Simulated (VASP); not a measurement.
# Au in VASP: electric field gradients with r2SCAN

Aim: the electric field gradients of Au with r2SCAN.

Program: VASP 6.6.1. These are calculated values, not measurements. Logs are shortened: lines on timing, memory, paths and dates and some standing lists are left out, and cuts for length are marked.

### Step 1. The cell of the first run

The cell holds a slab with vacuum, 5 atoms: a = 2.917 Å, b = 2.917 Å, c = 22.438 Å, α = 90.00°, β = 90.00°, γ = 90.00°.

### Step 2. Electric field gradients, r2SCAN

The input, POSCAR:

```
Au
1.0
    2.9166490696      0.0000000000      0.0000000000
    0.0000000000      2.9166490696      0.0000000000
    0.0000000000      0.0000000000     22.4379090449
Au
5
Direct
    0.0000000000      0.0000000000      0.6822189283
    0.5000000000      0.5000000000      0.5919150860
    0.0000000000      0.0000000000      0.5000000000
    0.5000000000      0.5000000000      0.4080849140
    0.0000000000      0.0000000000      0.3177810717
```

The input, INCAR.step1:

```
SYSTEM = Au
PREC     = Accurate       ! precision mode
ENCUT    = 520            ! plane-wave cutoff, eV
ISMEAR   = -1             ! smearing method
SIGMA    = 0.05           ! smearing width, eV
LREAL    = .False.        ! projectors in reciprocal space
LASPH    = .True.         ! aspherical terms in the spheres
NELM     = 60             ! most SCF steps
NBANDS   = 36             ! bands
GGA      = PE             ! functional
ALGO     = Normal         ! electronic algorithm
EDIFF    = 1E-4           ! SCF threshold, eV
LWAVE    = .True.         ! write WAVECAR
LCHARG   = .False.        ! write CHGCAR
```

The input, INCAR.step2:

```
SYSTEM = Au
PREC     = Accurate       ! precision mode
ENCUT    = 520            ! plane-wave cutoff, eV
EDIFF    = 1E-8           ! SCF threshold, eV
ISMEAR   = -1             ! smearing method
SIGMA    = 0.05           ! smearing width, eV
LREAL    = .False.        ! projectors in reciprocal space
LASPH    = .True.         ! aspherical terms in the spheres
NELM     = 60             ! most SCF steps
ALGO     = Normal         ! electronic algorithm
ISIF     = 2              ! what is computed and relaxed
LWAVE    = .False.        ! write WAVECAR
LCHARG   = .False.        ! write CHGCAR
METAGGA  = R2SCAN         ! meta-GGA
LMIXTAU  = .True.       
LEFG     = .True.       
NBANDS   = 36             ! bands
ISTART   = 1
```

The input, KPOINTS:

```
regular mesh
0
Gamma
  16 16 1
  0 0 0
```

Potentials or basis: VASP PAW PBE potentials, release 64 (Au).

Launch:

```console
$ cat potpaw_PBE.64/Au/POTCAR > POTCAR
$ cp INCAR.step1 INCAR
$ mpirun -np 1 vasp_std > vasp.out
$ cp INCAR.step2 INCAR
$ mpirun -np 1 vasp_std > vasp.out
```

OUTCAR:

```text
SYSTEM = Au
   PREC = Accurate
   ENCUT = 520
   EDIFF = 1E-8
   ISMEAR = -1
   LREAL = .False.
   LASPH = .True.
   NELM = 60
   ISIF = 2
   METAGGA = R2SCAN
   ISTART = 1

 ion  position               nearest neighbor table
   1  0.000  0.000  0.682-   2 2.89   2 2.89   2 2.89   2 2.89
   2  0.500  0.500  0.592-   1 2.89   1 2.89   1 2.89   1 2.89   3 2.92   3 2.92   3 2.92   3 2.92

   3  0.000  0.000  0.500-   2 2.92   4 2.92   2 2.92   4 2.92   2 2.92   4 2.92   2 2.92   4 2.92

   4  0.500  0.500  0.408-   5 2.89   5 2.89   5 2.89   5 2.89   3 2.92   3 2.92   3 2.92   3 2.92

   5  0.000  0.000  0.318-   4 2.89   4 2.89   4 2.89   4 2.89

  LATTYP: Found a simple tetragonal cell.
 ALAT       =     2.9166490696
 C/A-ratio  =     7.6930438011

  Lattice vectors:

 A1 = (   2.9166490696,   0.0000000000,   0.0000000000)
 A2 = (   0.0000000000,   2.9166490696,   0.0000000000)
 A3 = (   0.0000000000,   0.0000000000,  22.4379090449)

Analysis of symmetry for initial positions (statically):
=====================================================================
 Subroutine PRICEL returns:
 Original cell was already a primitive cell.

 Routine SETGRP: Setting up the symmetry group for a
 simple tetragonal supercell.

 Subroutine GETGRP returns: Found 16 space group operations
 (whereof 16 operations were pure point group operations)
 out of a pool of 16 trial point group operations.

The static configuration has the point symmetry D_4h.

Analysis of symmetry for dynamics (positions and initial velocities):
=====================================================================
 Subroutine PRICEL returns:
 Original cell was already a primitive cell.

 Routine SETGRP: Setting up the symmetry group for a
 simple tetragonal supercell.

 Subroutine GETGRP returns: Found 16 space group operations
 (whereof 16 operations were pure point group operations)
 out of a pool of 16 trial point group operations.

The dynamic configuration has the point symmetry D_4h.

 Subroutine INISYM returns: Found 16 space group operations
 (whereof 16 operations are pure point group operations),
 and found     1 'primitive' translations

----------------------------------------------------------------------------------------

                                     Primitive cell

  volume of cell :     190.8757

  direct lattice vectors                    reciprocal lattice vectors
     2.916649070  0.000000000  0.000000000     0.342859211  0.000000000  0.000000000
     0.000000000  2.916649070  0.000000000     0.000000000  0.342859211  0.000000000
     0.000000000  0.000000000 22.437909045     0.000000000  0.000000000  0.044567433

  length of vectors
     2.916649070  2.916649070 22.437909045     0.342859211  0.342859211  0.044567433

  position of ions in fractional coordinates (direct lattice)
     0.000000000  0.000000000  0.682218928
     0.500000000  0.500000000  0.591915086
     0.000000000  0.000000000  0.500000000
     0.500000000  0.500000000  0.408084914
     0.000000000  0.000000000  0.317781072

  ion indices of the primitive-cell ions
   primitive index   ion index
                 1           1
                 2           2
                 3           3
                 4           4
                 5           5

----------------------------------------------------------------------------------------

 KPOINTS: regular mesh

Automatic generation of k-mesh.
 Grid dimensions read from file:
 generate k-points for:   16   16    1

 Generating k-lattice:

[... 47 lines left out ...]
   dimension x,y,z NGXF=    48 NGYF=   48 NGZF=  336
   ions per type =               5
   NGX,Y,Z   is equivalent  to a cutoff of  13.68, 13.68, 12.45 a.u.
   NGXF,Y,Z  is equivalent  to a cutoff of  27.36, 27.36, 24.89 a.u.
 SYSTEM =  Au
   PREC   = accura    normal or accurate (medium, high low for compatibility)
   ISTART =      1    job   : 0-new  1-cont  2-samecut
   ICHARG =      0    charge: 1-file 2-atom 10-const
   ISPIN  =      1    spin polarized calculation?
   LNONCOLLINEAR =      F non collinear calculations
   LSORBIT =      F    spin-orbit coupling
   LASPH  =      T    aspherical Exc in radial PAW
   ENCUT  =  520.0 eV  38.22 Ry    6.18 a.u.   5.42  5.42 41.72*2*pi/ulx,y,z
   NELM   =     60;   NELMIN=  2; NELMDL=  0     # of ELM steps
   EDIFF  = 0.1E-07   stopping-criterion for ELM
   LREAL  =      F    real-space projection
   EDIFFG = 0.1E-06   stopping-criterion for IOM
   NSW    =      0    number of steps for IOM
   IBRION =     -1    ionic relax: 0-MD 1-quasi-New 2-CG
   NFREE  =      0    steps in history (QN), initial steepest desc. (CG)
   ISIF   =      2    stress and relaxation
   ISYM   =      2    0-nonsym 1-usesym 2-fastsym
   POTIM  = 0.5000    time-step for ionic-motion
   TEBEG  =    0.0;   TEEND  =   0.0 temperature during run
   PSTRESS=    0.0 pullay stress
   NELECT =      55.0000    total number of electrons
   NUPDOWN=      -1.0000    fix difference up-down
   EMIN   =  10.00;   EMAX   =-10.00  energy-range for DOS
   EFERMI =   0.00;   METHOD = LEGACY
   ISMEAR =    -1;   SIGMA  =   0.05  broadening in eV -4-tet -1-fermi 0-gaus
   EFERMI_NEDOS =   21; number of points for ismear=-14 and -15
   IALGO  =     38    algorithm
   IMIX   =      4    mixing-type and parameters
     AMIX     =   0.40;   BMIX     =  1.00
     AMIX_MAG =   1.60;   BMIX_MAG =  1.00
  volume/ion in A,a.u.               =      38.18       257.62
  Fermi-wavevector in a.u.,A,eV,Ry     =   1.081298  2.043357 15.908011  1.169206
  Thomas-Fermi vector in A             =   2.217311
   LORBIT       =      0    0 simple, 1 ext, 2 COOP (PROOUT), +10 PAW based schemes
   METAGGA = R2SCAN    functional components
   LHFCALC =     F    Hartree Fock is set to
   AEXX    =    0.0000 exact exchange contribution
   IVDW    =     0    specifies the selected vdW correction
   LEPSILON=     F    determine dielectric tensor
   LRPA    =     F    only Hartree local field effects (RPA)
 non-spin polarized calculation
  energy-cutoff  :      520.00
  volume of cell :      190.88
 maximum number of plane-waves:      5211
 NGX is ok and might be reduce to    24
   NGX = 11   NGY = 11   NGZ = 83

 number of electron      54.9999999 magnetization

 Free energy of the ion-electron system (eV)
  ---------------------------------------------------
  ext. energy  EPLUGINS =         0.00000000
  ---------------------------------------------------
  free energy    TOTEN  =      -251.87508054 eV

  energy without entropy =     -251.86375840  energy(sigma->0) =     -251.86941947

 E-fermi :   1.2899     XC(G=0):  -6.8298

 val. band max:        1.2665960804   @ k =   0.1875   0.1875   0.0000
 cond. band min:       1.3059916311   @ k =   0.3750   0.1875   0.0000
 fundamental gap:      0.0393955508
 Fermi energy:         1.2898710742

 k-point     1 :       0.0000    0.0000    0.0000
  band No.  band energies     occupation
      1      -8.0689      2.00000
      2      -6.9550      2.00000
      3      -5.7413      2.00000
      4      -5.3424      2.00000
      5      -5.3315      2.00000
      6      -5.1284      2.00000
[... 925 lines left out ...]
     35       8.3382      0.00000
     36       9.8719      0.00000

 [... further k-points ...]

------------------------ aborting loop because EDIFF is reached ----------------------------------------

  FORCE on cell =-STRESS in cart. coord.  units (eV):
  Direction    XX          YY          ZZ          XY          YZ          ZX
  --------------------------------------------------------------------------------------
  -------------------------------------------------------------------------------------
  Total       -2.3018236     -2.3018236      0.0264865      0.0000000      0.0000000     -0.0000000
  in kB      -19.3211015    -19.3211015      0.2223233      0.0000000      0.0000000     -0.0000000
  external PRESSURE =     -12.8066266 kB  Pullay stress =       0.0000000 kB

 VOLUME and BASIS-vectors are now :
 -----------------------------------------------------------------------------
  energy-cutoff  :      520.00
  volume of cell :      190.88
      direct lattice vectors                 reciprocal lattice vectors
     2.916649070  0.000000000  0.000000000     0.342859211  0.000000000  0.000000000
     0.000000000  2.916649070  0.000000000     0.000000000  0.342859211  0.000000000
     0.000000000  0.000000000 22.437909045     0.000000000  0.000000000  0.044567433

 POSITION                                       TOTAL-FORCE (eV/Angst)
 -----------------------------------------------------------------------------------
      0.00000      0.00000     15.30757         0.000000     -0.000000      0.015362
      1.45832      1.45832     13.28134         0.000000      0.000000     -0.013233
      0.00000      0.00000     11.21895        -0.000000      0.000000      0.000000
      1.45832      1.45832      9.15657        -0.000000      0.000000      0.013233
      0.00000      0.00000      7.13034         0.000000     -0.000000     -0.015362
 -----------------------------------------------------------------------------------
    total drift:                                0.000000      0.000000     -0.000000

  FREE ENERGIE OF THE ION-ELECTRON SYSTEM (eV)
  ---------------------------------------------------
  free  energy   TOTEN  =      -251.8750805402 eV

  energy  without entropy=     -251.8637583997  energy(sigma->0) =     -251.86941947

 Electric field gradients (V/A^2)
---------------------------------------------------------------------
 ion       V_xx      V_yy      V_zz      V_xy      V_xz      V_yz
---------------------------------------------------------------------
   1     -67.130   -67.130   134.261    -0.000    -0.000    -0.000
   2      11.153    11.153   -22.307    -0.000     0.000     0.000
   3      -3.110    -3.110     6.220    -0.000    -0.000    -0.000
   4      11.153    11.153   -22.307    -0.000     0.000     0.000
   5     -67.130   -67.130   134.261     0.000     0.000     0.000
---------------------------------------------------------------------

 Electric field gradients after diagonalization (V/A^2)
 (convention: |V_zz| > |V_xx| > |V_yy|)
----------------------------------------------------------------------
 ion       V_xx      V_yy      V_zz     asymmetry (V_yy - V_xx)/ V_zz
----------------------------------------------------------------------
   1     -67.130   -67.130   134.261       0.000
   2      11.153    11.153   -22.307       0.000
   3      -3.110    -3.110     6.220       0.000
   4      11.153    11.153   -22.307       0.000
   5     -67.130   -67.130   134.261       0.000
----------------------------------------------------------------------

           NMR quadrupolar parameters

 Cq : quadrupolar parameter    Cq=e*Q*V_zz/h
 eta: asymmetry parameters     (V_yy - V_xx)/ V_zz
 Q  : nuclear electric quadrupole moment in mb (millibarn)
----------------------------------------------------------------------
 ion       Cq(MHz)       eta       Q (mb)
----------------------------------------------------------------------
   1       0.325       0.000       1.000
   2      -0.054       0.000       1.000
   3       0.015       0.000       1.000
   4      -0.054       0.000       1.000
   5       0.325       0.000       1.000
----------------------------------------------------------------------
```

Run time: 12 min. Hardware: 1 thread of Intel Xeon 6975P-C (Granite Rapids), shared host; peak memory 0.47 GiB.

Results:

```
Free energy                             : -251.8751 eV
Largest force                           : 0.015 eV/Å
Band gap on the k mesh                  : zero (an odd number of electrons rules out a gap without spin polarisation)
Largest electric field gradient by atom : Au +134.3, -22.3, +6.2 (each value once) V/Å²
```

Forces in eV/Å, atoms in the order of the input:
```
Au   0.000  0.000  0.015
Au   0.000  0.000 -0.013
Au   0.000  0.000  0.000
Au   0.000  0.000  0.013
Au   0.000  0.000 -0.015
```

Electric field gradients, principal values (V/Å²):
```
atom    least   middle  greatest (by size)
1 Au  -67.130  -67.130             134.261
2 Au   11.153   11.153             -22.307
3 Au   -3.110   -3.110               6.220
4 Au   11.153   11.153             -22.307
5 Au  -67.130  -67.130             134.261
```

Caveat: there is no dipole correction, which matters where the two faces differ; without QUAD_EFG the Cq values of the log hold for a quadrupole moment of 1 mb, not for the nuclei; the PAW data sets were made with another functional, which shifts forces and pressure a little; spin-orbit coupling is left out, which moves the levels of the heavy elements.

The gap in the log of VASP goes by the Fermi energy; the results here count the filled bands.